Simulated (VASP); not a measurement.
Level of theory: PBE GGA, VASP's PBE PAW potentials (set 64) (plane waves; VASP).

VASP ran on this input.

**INCAR**
```
LMAXMIX = 4   ! l cut-off of mixed one-centre charges
NSW = 50
IBRION = 2   ! conjugate gradients
ISMEAR = 0   ! Gaussian
EDIFF = 1E-6   ! SCF stop (eV)
LCHARG = F
SYSTEM = MoSi2
ALGO = Normal
NELM = 100
PREC = Accurate
GGA = PE   ! PBE
ISIF = 2
EDIFFG = -0.1   ! ionic stop
LASPH = T
ENCUT = 300
LREAL = F   ! projection in real space or not
LWAVE = F
SIGMA = 0.1
```

POSCAR:
```
MoSi2
1
   -1.5966540000     1.5966540000     3.9045900000
    1.5966540000    -1.5966540000     3.9045900000
    1.5966540000     1.5966540000    -3.9045900000
Si Mo
2 1
Direct
  0.6805370000   0.6687520000   0.0266290000
  0.3208640000   0.3546310000  -0.0097250000
 -0.0014000000  -0.0233830000  -0.0169040000
```

### KPOINTS
```
Automatic mesh
0
Gamma
10 10 10
0 0 0
```

POTCAR, in this order: Si Mo_sv (PBE.64 set). Program: vasp_std.

Output

### OSZICAR
```
       N       E                     dE             d eps       ncg     rms          rms(c)
DAV:   1     0.637529806021E+02    0.63753E+02   -0.87105E+03 17016   0.916E+02
DAV:   2    -0.226224100158E+02   -0.86375E+02   -0.85022E+02 19243   0.247E+02
DAV:   3    -0.239372500158E+02   -0.13148E+01   -0.13046E+01 19306   0.280E+01
DAV:   4    -0.239431429120E+02   -0.58929E-02   -0.58903E-02 18375   0.204E+00
DAV:   5    -0.239431857861E+02   -0.42874E-04   -0.42872E-04 19502   0.154E-01    0.222E+01
DAV:   6    -0.232184184461E+02    0.72477E+00   -0.66006E+00 17836   0.178E+01    0.524E+00
DAV:   7    -0.231042599203E+02    0.11416E+00   -0.94681E-01 17070   0.627E+00    0.467E+00
DAV:   8    -0.230710845978E+02    0.33175E-01   -0.11028E-01 18564   0.271E+00    0.474E-01
DAV:   9    -0.230703839513E+02    0.70065E-03   -0.23051E-03 18480   0.402E-01    0.237E-01
DAV:  10    -0.230703186793E+02    0.65272E-04   -0.60923E-04 18382   0.219E-01    0.572E-02
DAV:  11    -0.230703114421E+02    0.72372E-05   -0.12164E-04 18270   0.877E-02    0.277E-02
DAV:  12    -0.230703107533E+02    0.68883E-06   -0.15207E-05 17766   0.276E-02    0.621E-03
DAV:  13    -0.230703101362E+02    0.61710E-06   -0.95581E-07  9044   0.914E-03
   1 F= -.23070310E+02 E0= -.23070039E+02  d E =-.230703E+02
       N       E                     dE             d eps       ncg     rms          rms(c)
DAV:   1    -0.231206899982E+02   -0.50379E-01   -0.29838E+01 15134   0.612E+01    0.113E+00
DAV:   2    -0.232180323864E+02   -0.97342E-01   -0.10887E+00 20643   0.980E+00    0.763E-01
DAV:   3    -0.232158458103E+02    0.21866E-02   -0.89391E-03 16422   0.775E-01    0.391E-01
DAV:   4    -0.232152930900E+02    0.55272E-03   -0.29833E-03 19425   0.393E-01    0.947E-02
DAV:   5    -0.232153108867E+02   -0.17797E-04   -0.25725E-04 17724   0.110E-01    0.497E-02
DAV:   6    -0.232153127093E+02   -0.18226E-05   -0.14107E-05 19635   0.304E-02    0.107E-02
DAV:   7    -0.232153123056E+02    0.40369E-06   -0.27166E-06 16208   0.140E-02
   2 F= -.23215312E+02 E0= -.23214514E+02  d E =-.145002E+00
       N       E                     dE             d eps       ncg     rms          rms(c)
DAV:   1    -0.232157515993E+02   -0.43889E-03   -0.50909E-01 15120   0.800E+00    0.142E-01
DAV:   2    -0.232171354270E+02   -0.13838E-02   -0.15704E-02 20762   0.118E+00    0.765E-02
DAV:   3    -0.232171012894E+02    0.34138E-04   -0.13280E-04 16387   0.955E-02    0.328E-02
DAV:   4    -0.232170968971E+02    0.43923E-05   -0.31401E-05 19649   0.409E-02    0.990E-03
DAV:   5    -0.232170970115E+02   -0.11438E-06   -0.28343E-06 16051   0.114E-02
   3 F= -.23217097E+02 E0= -.23216175E+02  d E =-.146787E+00
       N       E                     dE             d eps       ncg     rms          rms(c)
DAV:   1    -0.232244995182E+02   -0.74026E-02   -0.57809E-01 15897   0.797E+00    0.217E-01
DAV:   2    -0.232259197382E+02   -0.14202E-02   -0.17308E-02 21042   0.123E+00    0.991E-02
DAV:   3    -0.232258183025E+02    0.10144E-03   -0.27910E-04 16688   0.128E-01    0.390E-02
DAV:   4    -0.232258143413E+02    0.39611E-05   -0.64440E-05 19747   0.518E-02    0.132E-02
DAV:   5    -0.232258144924E+02   -0.15106E-06   -0.39089E-06 16667   0.133E-02
   4 F= -.23225814E+02 E0= -.23225007E+02  d E =-.871748E-02
       N       E                     dE             d eps       ncg     rms          rms(c)
DAV:   1    -0.232264681975E+02   -0.65386E-03   -0.10884E-01 15939   0.346E+00    0.944E-02
DAV:   2    -0.232267359373E+02   -0.26774E-03   -0.32309E-03 21098   0.531E-01    0.434E-02
DAV:   3    -0.232267182576E+02    0.17680E-04   -0.49333E-05 16772   0.541E-02    0.171E-02
DAV:   4    -0.232267176231E+02    0.63448E-06   -0.11796E-05 19705   0.223E-02    0.572E-03
DAV:   5    -0.232267176596E+02   -0.36519E-07   -0.70022E-07  9395   0.578E-03
   5 F= -.23226718E+02 E0= -.23225957E+02  d E =-.962065E-02
```

**OUTCAR**
```
------------------------ aborting loop because EDIFF is reached ----------------------------------------
  FORCE on cell =-STRESS in cart. coord.  units (eV):
  Direction    XX          YY          ZZ          XY          YZ          ZX
  --------------------------------------------------------------------------------------
  Total        1.1436432      1.1441556      1.3330703      0.0001081     -0.0049969     -0.0031149
  in kB       46.0197313     46.0403497     53.6421986      0.0043519     -0.2010722     -0.1253405
  external PRESSURE =      48.5674265 kB  Pullay stress =       0.0000000 kB
  volume of cell :       39.82
      direct lattice vectors                 reciprocal lattice vectors
    -1.596654000  1.596654000  3.904590000     0.000000000  0.313154885  0.128054418
     1.596654000 -1.596654000  3.904590000     0.313154885  0.000000000  0.128054418
     1.596654000  1.596654000 -3.904590000     0.313154885  0.313154885  0.000000000
 POSITION                                       TOTAL-FORCE (eV/Angst)
 -----------------------------------------------------------------------------------
     -0.00124      0.00176      5.19453         0.021958     -0.020004     -0.007738
      1.59382      1.59493     -1.28903         0.040516      0.019648     -0.011411
     -1.59258      1.59663      3.90368        -0.062473      0.000356      0.019149
 -----------------------------------------------------------------------------------
    total drift:                               -0.000008     -0.000014      0.000055
  FREE ENERGIE OF THE ION-ELECTRON SYSTEM (eV)
  ---------------------------------------------------
  free  energy   TOTEN  =       -23.2267176596 eV

  energy  without entropy=      -23.2251973277  energy(sigma->0) =      -23.22595749

 reached required accuracy - stopping structural energy minimisation
```
(Selected blocks of OUTCAR.)

### CONTCAR
```
MoSi2
   1.00000000000000
    -1.5966540000000000    1.5966540000000000    3.9045899999999998
     1.5966540000000000   -1.5966540000000000    3.9045899999999998
     1.5966540000000000    1.5966540000000000   -3.9045899999999998
  Si              Mo
     2     1
Direct
     0.6657325075410321    0.6647939355940888    0.0001612111988255
     0.3343942873084382    0.3340464805065304    0.9985715162497729
     0.9998742051505342    0.0011595838993736    0.0012672725514014
```

OUTCAR:
```
 val. band max:       12.3229733510   @ k =  -0.3000  -0.2000   0.2000

 cond. band min:      12.4380885244   @ k =   0.5000   0.5000   0.3000


 Fermi energy:        12.3730728280

 k-point     1 :       0.0000    0.0000    0.0000
  band No.  band energies     occupation
      1     -48.2491      2.00000
      2     -22.4313      2.00000
      3     -22.3474      2.00000
      4     -22.3474      2.00000
      5      -1.0866      2.00000
      6       5.9738      2.00000
      7       9.0433      2.00000
      8       9.3318      2.00000
      9       9.7622      2.00000
     10       9.7625      2.00000
     11      12.7984      0.00000
     12      15.5835      0.00000
     13      15.6204      0.00000
     14      15.9706      0.00000
     15      15.9710      0.00000

 k-point     2 :       0.1000    0.0000    0.0000
  band No.  band energies     occupation
      1     -48.2476      2.00000
      2     -22.4295      2.00000
      3     -22.3732      2.00000
      4     -22.3450      2.00000
      5      -0.9034      2.00000
      6       5.9839      2.00000
      7       8.4222      2.00000
      8       9.3441      2.00000
      9       9.8831      2.00000
     10      10.0833      2.00000
     11      12.2816      1.80445
     12      14.9614      0.00000
     13      15.2373      0.00000
     14      16.0119      0.00000
     15      16.4790      0.00000

 k-point     3 :       0.0000    0.1000    0.0000
  band No.  band energies     occupation
      1     -48.2476      2.00000
      2     -22.4295      2.00000
      3     -22.3732      2.00000
      4     -22.3450      2.00000
      5      -0.9034      2.00000
      6       5.9842      2.00000
      7       8.4216      2.00000
      8       9.3439      2.00000
      9       9.8833      2.00000
     10      10.0835      2.00000
     11      12.2813      1.80589
     12      14.9587      0.00000
     13      15.2389      0.00000
     14      16.0131      0.00000
     15      16.4784      0.00000
...
```

At this cut-off the stress carries a Pulay error, which pulls relaxed volumes low.

The structure is a typed MoSi2 crystal. In the starting cell atoms are displaced from their ideal sites. This run relaxes the ions in a fixed cell. The run is one of a series of settings (EDIFFG = -0.1, IBRION = 2, NSW = 50 against the base run), some of them coarse on purpose.
